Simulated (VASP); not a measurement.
# SbAs (WC type) (P-6m2) in VASP: notebook

SbAs (WC type) is run at these levels: PBE; tasks: single point.

Everything below comes from runs of VASP 6.6.1. Logs are shortened: lines on timing, memory, paths and dates and some standing lists are left out, and cuts for length are marked.

## (1) The cell of the first run

The structure is hexagonal, space group P-6m2 (No. 187). The conventional cell has a = 3.949 Å, b = 3.949 Å, c = 3.837 Å, α = 90.00°, β = 90.00°, γ = 120.00°. Sb (site symmetry -6m2) has 6 As at 2.98 Å and 8 Sb at 3.84 to 3.95 Å within 4.0 Å. As (site symmetry -6m2) has 6 Sb at 2.98 Å and 8 As at 3.84 to 3.95 Å within 4.0 Å.

## (2) Single point, PBE (25.91 Å³/atom)

File INCAR:

```
ALGO = Normal
EDIFF = 1E-6
ENCUT = 500
GGA = PE
GGA_COMPAT = False
ISIF = 2
ISMEAR = -1
LASPH = True
LCHARG = False
LREAL = False
LWAVE = False
NBANDS = 12
NELM = 120
PREC = Accurate
SIGMA = 0.03
```

File KPOINTS:

```
k-points
0
Gamma
  13 13 12
```

File POSCAR:

```
SbAs
1.0
    3.9486648776      0.0000000000      0.0000000000
   -1.9743324388      3.4196440950      0.0000000000
    0.0000000000      0.0000000000      3.8369427551
Sb As
1 1
Direct
    0.0000000000      0.0000000000      0.0000000000
    0.3333333333      0.6666666667      0.5000000000
```

Potentials or basis: VASP PAW PBE potentials, release 64 (Sb, As).

Run with:

```
$ cat potpaw_PBE.64/Sb/POTCAR potpaw_PBE.64/As/POTCAR > POTCAR
$ mpirun -np 1 vasp_std > vasp.out
```

OUTCAR:

```text
EDIFF = 1E-6
   ENCUT = 500
   GGA = PE
   ISIF = 2
   ISMEAR = -1
   LASPH = True
   LREAL = False
   NELM = 120
   PREC = Accurate

 ion  position               nearest neighbor table
   1  0.000  0.000  0.000-   2 2.98   2 2.98   2 2.98   2 2.98   2 2.98   2 2.98
   2  0.333  0.667  0.500-   1 2.98   1 2.98   1 2.98   1 2.98   1 2.98   1 2.98

  LATTYP: Found a hexagonal cell.
 ALAT       =     3.9486648776
 C/A-ratio  =     0.9717063549

  Lattice vectors:

 A1 = (   3.9486648776,   0.0000000000,   0.0000000000)
 A2 = (  -1.9743324388,   3.4196440950,   0.0000000000)
 A3 = (   0.0000000000,   0.0000000000,   3.8369427551)

Analysis of symmetry for initial positions (statically):
=====================================================================
 Subroutine PRICEL returns:
 Original cell was already a primitive cell.

 Routine SETGRP: Setting up the symmetry group for a
 hexagonal supercell.

 Subroutine GETGRP returns: Found 12 space group operations
 (whereof 12 operations were pure point group operations)
 out of a pool of 24 trial point group operations.

The static configuration has the point symmetry D_3h.

Analysis of symmetry for dynamics (positions and initial velocities):
=====================================================================
 Subroutine PRICEL returns:
 Original cell was already a primitive cell.

 Routine SETGRP: Setting up the symmetry group for a
 hexagonal supercell.

 Subroutine GETGRP returns: Found 12 space group operations
 (whereof 12 operations were pure point group operations)
 out of a pool of 24 trial point group operations.

The dynamic configuration has the point symmetry D_3h.

 Subroutine INISYM returns: Found 12 space group operations
 (whereof 12 operations are pure point group operations),
 and found     1 'primitive' translations

----------------------------------------------------------------------------------------

                                     Primitive cell

  volume of cell :      51.8103

  direct lattice vectors                    reciprocal lattice vectors
     3.948664878  0.000000000  0.000000000     0.253250157  0.146214046  0.000000000
    -1.974332439  3.419644095  0.000000000     0.000000000  0.292428093  0.000000000
     0.000000000  0.000000000  3.836942755     0.000000000  0.000000000  0.260624165

  length of vectors
     3.948664878  3.948664878  3.836942755     0.292428093  0.292428093  0.260624165

  position of ions in fractional coordinates (direct lattice)
     0.000000000  0.000000000  0.000000000
     0.333333333  0.666666667  0.500000000

  ion indices of the primitive-cell ions
   primitive index   ion index
                 1           1
                 2           2

----------------------------------------------------------------------------------------

 KPOINTS: k-points

Automatic generation of k-mesh.
 Grid dimensions read from file:
 generate k-points for:   13   13   12

 Generating k-lattice:

  Cartesian coordinates                     Fractional coordinates (reciprocal lattice)
     0.019480781  0.011247234  0.000000000     0.076923077 -0.000000000  0.000000000
     0.000000000  0.022494469  0.000000000     0.000000000  0.076923077  0.000000000
     0.000000000  0.000000000  0.021718680     0.000000000  0.000000000  0.083333333

  Length of vectors
     0.022494469  0.022494469  0.021718680

  Shift w.r.t. Gamma in fractional coordinates (k-lattice)
     0.000000000  0.000000000  0.000000000

 Subroutine IBZKPT returns following result:
 ===========================================

 Found    147 irreducible k-points:

 Following reciprocal coordinates:
            Coordinates               Weight
  0.000000  0.000000  0.000000      1.000000
  0.076923 -0.000000  0.000000      6.000000
  0.153846  0.000000  0.000000      6.000000
  0.230769 -0.000000  0.000000      6.000000
  0.307692  0.000000  0.000000      6.000000
  0.384615 -0.000000  0.000000      6.000000
[... 16 lines left out ...]
  0.076923 -0.000000  0.083333     12.000000
  0.153846  0.000000  0.083333     12.000000
 [... further k-points ...]
   k-points           NKPTS =    147   k-points in BZ     NKDIM =    147   number of bands    NBANDS=     12
   number of dos      NEDOS =    301   number of ions     NIONS =      2
   total plane-waves  NPLWV =  25200
   dimension x,y,z NGX =    30 NGY =   30 NGZ =   28
   dimension x,y,z NGXF=    60 NGYF=   60 NGZF=   56
   ions per type =               1   1
   NGX,Y,Z   is equivalent  to a cutoff of  12.63, 12.63, 12.13 a.u.
   NGXF,Y,Z  is equivalent  to a cutoff of  25.26, 25.26, 24.26 a.u.
 SYSTEM =  unknown system
   PREC   = accura    normal or accurate (medium, high low for compatibility)
   ISTART =      0    job   : 0-new  1-cont  2-samecut
   ICHARG =      2    charge: 1-file 2-atom 10-const
   ISPIN  =      1    spin polarized calculation?
   LNONCOLLINEAR =      F non collinear calculations
   LSORBIT =      F    spin-orbit coupling
   LASPH  =      T    aspherical Exc in radial PAW
   ENCUT  =  500.0 eV  36.75 Ry    6.06 a.u.   7.20  7.20  7.00*2*pi/ulx,y,z
   NELM   =    120;   NELMIN=  2; NELMDL= -5     # of ELM steps
   EDIFF  = 0.1E-05   stopping-criterion for ELM
   LREAL  =      F    real-space projection
   EDIFFG = 0.1E-04   stopping-criterion for IOM
   NSW    =      0    number of steps for IOM
   IBRION =     -1    ionic relax: 0-MD 1-quasi-New 2-CG
   NFREE  =      0    steps in history (QN), initial steepest desc. (CG)
   ISIF   =      2    stress and relaxation
   ISYM   =      2    0-nonsym 1-usesym 2-fastsym
   POTIM  = 0.5000    time-step for ionic-motion
   TEBEG  =    0.0;   TEEND  =   0.0 temperature during run
   PSTRESS=    0.0 pullay stress
   NELECT =      10.0000    total number of electrons
   NUPDOWN=      -1.0000    fix difference up-down
   EMIN   =  10.00;   EMAX   =-10.00  energy-range for DOS
   EFERMI =   0.00;   METHOD = LEGACY
   ISMEAR =    -1;   SIGMA  =   0.03  broadening in eV -4-tet -1-fermi 0-gaus
   EFERMI_NEDOS =   21; number of points for ismear=-14 and -15
   IALGO  =     38    algorithm
   IMIX   =      4    mixing-type and parameters
     AMIX     =   0.40;   BMIX     =  1.00
     AMIX_MAG =   1.60;   BMIX_MAG =  1.00
  volume/ion in A,a.u.               =      25.91       174.82
  Fermi-wavevector in a.u.,A,eV,Ry     =   0.946098  1.787865 12.178587  0.895101
  Thomas-Fermi vector in A             =   2.074063
   LORBIT       =      0    0 simple, 1 ext, 2 COOP (PROOUT), +10 PAW based schemes
   GGA     = PE    functional components
   LHFCALC =     F    Hartree Fock is set to
   AEXX    =    0.0000 exact exchange contribution
   IVDW    =     0    specifies the selected vdW correction
   LEPSILON=     F    determine dielectric tensor
   LRPA    =     F    only Hartree local field effects (RPA)
 non-spin polarized calculation
  energy-cutoff  :      500.00
  volume of cell :       51.81
 maximum number of plane-waves:      1334
 NGX is ok and might be reduce to    30
   NGX = 15   NGY = 15   NGZ = 13

 number of electron      10.0000000 magnetization

 Free energy of the ion-electron system (eV)
  ---------------------------------------------------
  ext. energy  EPLUGINS =         0.00000000
  ---------------------------------------------------
  free energy    TOTEN  =        -8.43922828 eV

  energy without entropy =       -8.43577162  energy(sigma->0) =       -8.43749995

 E-fermi :   6.1968     XC(G=0):  -9.7867

 val. band max:        6.1743809567   @ k =   0.2308   0.0769   0.1667
 cond. band min:       6.2169615935   @ k =   0.1538   0.0000   0.5000
 fundamental gap:      0.0425806368
 Fermi energy:         6.1967874450

 k-point     1 :       0.0000    0.0000    0.0000
  band No.  band energies     occupation
      1      -7.0887      2.00000
      2       0.4477      2.00000
      3       3.4047      2.00000
      4       4.9277      2.00000
      5       4.9277      2.00000
      6       8.4120      0.00000
      7       8.4120      0.00000
      8       9.8245      0.00000
      9      12.1409      0.00000
     10      12.6682      0.00000
     11      16.0939      0.00000
     12      16.0939      0.00000

 k-point     2 :       0.0769   -0.0000    0.0000
  band No.  band energies     occupation
      1      -7.0244      2.00000
      2       0.2883      2.00000
      3       3.4729      2.00000
      4       4.7717      2.00000
      5       4.8123      2.00000
      6       8.2534      0.00000
      7       8.6412      0.00000
      8      10.0820      0.00000
      9      11.8464      0.00000
     10      13.0504      0.00000
     11      15.7246      0.00000
     12      15.9891      0.00000

 k-point     3 :       0.1538    0.0000    0.0000
  band No.  band energies     occupation
      1      -6.8337      2.00000
      2      -0.1709      2.00000
      3       3.6749      2.00000
      4       4.4126      2.00000
      5       4.5730      2.00000
      6       7.9287      0.00000
      7       9.1994      0.00000
      8      10.7737      0.00000
      9      11.1192      0.00000
     10      13.5367      0.00000
     11      15.5275      0.00000
     12      15.8097      0.00000
[... 286 lines left out ...]
 k-point    23 :       0.0769   -0.0000    0.0833
  band No.  band energies     occupation
      1      -6.9577      2.00000
      2      -0.0464      2.00000
      3       3.5649      2.00000
      4       4.8353      2.00000
      5       5.0317      2.00000
      6       8.2500      0.00000
      7       8.6332      0.00000
      8      10.3221      0.00000
      9      11.5473      0.00000
     10      13.0808      0.00000
     11      15.1634      0.00000
     12      15.3188      0.00000

 k-point    24 :       0.1538    0.0000    0.0833
  band No.  band energies     occupation
      1      -6.7675      2.00000
      2      -0.3719      2.00000
      3       3.3356      2.00000
      4       4.4791      2.00000
      5       5.1029      2.00000
      6       7.9226      0.00000
      7       9.1554      0.00000
      8      10.6572      0.00000
      9      11.1036      0.00000
     10      13.6098      0.00000
     11      15.0016      0.00000
     12      15.5907      0.00000

 [... further k-points ...]
[... 5 lines left out ...]
  --------------------------------------------------------------------------------------
  -------------------------------------------------------------------------------------
  Total       -0.4838351     -0.4838351     -0.7359055      0.0000000     -0.0000000      0.0000000
  in kB      -14.9620605    -14.9620605    -22.7570598      0.0000000     -0.0000000      0.0000000
  external PRESSURE =     -17.5603936 kB  Pullay stress =       0.0000000 kB

 VOLUME and BASIS-vectors are now :
 -----------------------------------------------------------------------------
  energy-cutoff  :      500.00
  volume of cell :       51.81
      direct lattice vectors                 reciprocal lattice vectors
     3.948664878  0.000000000  0.000000000     0.253250157  0.146214046  0.000000000
    -1.974332439  3.419644095  0.000000000     0.000000000  0.292428093  0.000000000
     0.000000000  0.000000000  3.836942755     0.000000000  0.000000000  0.260624165

 POSITION                                       TOTAL-FORCE (eV/Angst)
 -----------------------------------------------------------------------------------
      0.00000      0.00000      0.00000        -0.000000     -0.000000      0.000000
     -0.00000      2.27976      1.91847         0.000000      0.000000      0.000000
 -----------------------------------------------------------------------------------
    total drift:                                0.000000     -0.000000     -0.000000

  FREE ENERGIE OF THE ION-ELECTRON SYSTEM (eV)
  ---------------------------------------------------
  free  energy   TOTEN  =        -8.4392282750 eV

  energy  without entropy=       -8.4357716226  energy(sigma->0) =       -8.43749995
```

Wall time 52 s (1 thread of Intel Xeon (Emerald Rapids), shared host); peak memory 0.23 GiB.

Results:

- Free energy: -8.4392 eV
- Pressure: -1.8 GPa
- Band gap on the k mesh: zero (bands 5 and 6 overlap by 2.88 eV)

Stress tensor (GPa, compression positive):
```
-1.50  0.00  0.00
 0.00 -1.50  0.00
 0.00  0.00 -2.28
```

Caveat: spin-orbit coupling is left out, which moves the levels of the heavy elements.

## (3) Single point, PBE (23.65 Å³/atom)

This run uses another cell than the first one, of 23.65 Å³/atom.

File INCAR:

```
SYSTEM = SbAs
  PREC = Accurate
  ENCUT = 500
  EDIFF = 1E-6
  ISMEAR = -1
  SIGMA = 0.03
  LREAL = .False.
  LASPH = .True.
  NELM = 120
  ALGO = Normal
  ISIF = 2
  LWAVE = .False.
  LCHARG = .False.
  GGA = PE
  NBANDS = 12
  GGA_COMPAT = .False.
```

File KPOINTS:

```
regular mesh
0
Gamma
  13 13 12
  0 0 0
```

File POSCAR:

```
SbAs
1.0
    3.8308116710      0.0000000000      0.0000000000
   -1.9154058355      3.3175802242      0.0000000000
    0.0000000000      0.0000000000      3.7224240453
Sb As
1 1
Direct
    0.0000000000      0.0000000000      0.0000000000
    0.3333333333      0.6666666667      0.5000000000
```

Potentials or basis: VASP PAW PBE potentials, release 64 (Sb, As).

Run with:

```
$ cat potpaw_PBE.64/Sb/POTCAR potpaw_PBE.64/As/POTCAR > POTCAR
$ mpirun -np 1 vasp_std > vasp.out
```

Wall time 60 s (1 thread of Intel Xeon 8481C, shared host); peak memory 0.22 GiB.

The run converged. Its results:

```
Free energy            : -8.4073 eV
Pressure               : 4.6 GPa
Band gap on the k mesh : zero (bands 5 and 6 overlap by 3.59 eV)
```

Stress tensor (GPa, compression positive):
```
4.04 0.00 0.00
0.00 4.04 0.00
0.00 0.00 5.63
```

Levels at points of the mesh, in eV from the Fermi level:
| k point | band 3 | band 4 | band 5 | band 6 | band 7 | band 8 |
| --- | --- | --- | --- | --- | --- | --- |
| (0.00, 0.00, 0.00) | -3.15 | -1.46 | -1.46 | 2.26 | 2.26 | 3.35 |
| (0.00, 0.00, 0.50) | 0.20 | 0.20 | 0.92 | 1.57 | 1.57 | 1.62 |

Caveat: the cell stands under pressure; spin-orbit coupling is left out, which moves the levels of the heavy elements.

## (4) Single point, PBE

This run uses another cell than the first one, of 25.15 Å³/atom.

File INCAR:

```
SYSTEM = SbAs
PREC = Accurate
ENCUT = 500
EDIFF = 1E-6
ISMEAR = -1
SIGMA = 0.03
LREAL = .False.
LASPH = .True.
NELM = 120
ALGO = Normal
ISIF = 2
LWAVE = .False.
LCHARG = .False.
GGA = PE
NBANDS = 12
GGA_COMPAT = .False.
```

KPOINTS is that of step 3.

File POSCAR:

```
SbAs
1.0
    3.9099499837      0.0000000000      0.0000000000
   -1.9549749919      3.3861160134      0.0000000000
    0.0000000000      0.0000000000      3.7993232467
Sb As
1 1
Direct
    0.0000000000      0.0000000000      0.0000000000
    0.3333333333      0.6666666667      0.5000000000
```

Potentials or basis: VASP PAW PBE potentials, release 64 (Sb, As).

Run with:

```
$ cat potpaw_PBE.64/Sb/POTCAR potpaw_PBE.64/As/POTCAR > POTCAR
$ mpirun -np 1 vasp_std > vasp.out
```

OUTCAR:

```text
SYSTEM = SbAs
   PREC = Accurate
   ENCUT = 500
   EDIFF = 1E-6
   ISMEAR = -1
   LREAL = .False.
   LASPH = .True.
   NELM = 120
   ISIF = 2
   GGA = PE

 ion  position               nearest neighbor table
   1  0.000  0.000  0.000-   2 2.95   2 2.95   2 2.95   2 2.95   2 2.95   2 2.95
   2  0.333  0.667  0.500-   1 2.95   1 2.95   1 2.95   1 2.95   1 2.95   1 2.95

  LATTYP: Found a hexagonal cell.
 ALAT       =     3.9099499837
 C/A-ratio  =     0.9717063550

  Lattice vectors:
[... 537 lines left out ...]
      5       5.4365      2.00000
      6       8.2904      0.00000
      7       9.5730      0.00000
      8      11.0767      0.00000
      9      11.4771      0.00000
     10      14.0426      0.00000
     11      15.4083      0.00000
     12      16.0317      0.00000

 [... further k-points ...]
[... 5 lines left out ...]
  --------------------------------------------------------------------------------------
  -------------------------------------------------------------------------------------
  Total        0.0022145      0.0022145     -0.0016915     -0.0000000     -0.0000000      0.0000000
  in kB        0.0705358      0.0705358     -0.0538764     -0.0000000     -0.0000000      0.0000000
  external PRESSURE =       0.0290651 kB  Pullay stress =       0.0000000 kB

 VOLUME and BASIS-vectors are now :
 -----------------------------------------------------------------------------
  energy-cutoff  :      500.00
  volume of cell :       50.30
      direct lattice vectors                 reciprocal lattice vectors
     3.909949984  0.000000000  0.000000000     0.255757747  0.147661804  0.000000000
    -1.954974992  3.386116013  0.000000000     0.000000000  0.295323609  0.000000000
     0.000000000  0.000000000  3.799323247     0.000000000  0.000000000  0.263204770

 POSITION                                       TOTAL-FORCE (eV/Angst)
 -----------------------------------------------------------------------------------
      0.00000      0.00000      0.00000         0.000000      0.000000      0.000000
     -0.00000      2.25741      1.89966        -0.000000     -0.000000      0.000000
 -----------------------------------------------------------------------------------
    total drift:                                0.000000     -0.000000     -0.000000

  FREE ENERGIE OF THE ION-ELECTRON SYSTEM (eV)
  ---------------------------------------------------
  free  energy   TOTEN  =        -8.4477574364 eV

  energy  without entropy=       -8.4450914258  energy(sigma->0) =       -8.44642443
```

Wall time 98 s (1 thread of Intel Xeon 8481C, shared host); peak memory 0.23 GiB.

What came out:

```yaml
Free_energy: -8.4478 eV
Pressure: 0.0 GPa
Band_gap_on_the_k_mesh: zero (bands 5 and 6 overlap by 3.10 eV)
```

Caveat: spin-orbit coupling is left out, which moves the levels of the heavy elements.

## (5) Overview

| cell | gap on the mesh (eV) | pressure (GPa) |
| --- | --- | --- |
| a = 3.949, b = 3.949, c = 3.837 Å, angles 90.0, 90.0, 120.0°, 2 atoms | none | -1.8 |
| a = 3.831, b = 3.831, c = 3.722 Å, angles 90.0, 90.0, 120.0°, 2 atoms | none | 4.6 |
| a = 3.910, b = 3.910, c = 3.799 Å, angles 90.0, 90.0, 120.0°, 2 atoms | none | 0.0 |

Alike in all rows: task single point; level PBE; potentials or basis VASP PAW PBE potentials, release 64 (Sb, As); no spin polarisation; k mesh 13 × 13 × 12; cutoff (eV) 500; smearing fermi-dirac 0.03 eV.

Caveats: spin-orbit coupling is left out, which moves the levels of the heavy elements; the cell stands under pressure (at least some runs).

Absolute energies hang on the potentials; compare differences alone.

The gap in the log of VASP goes by the Fermi energy; the results here count the filled bands.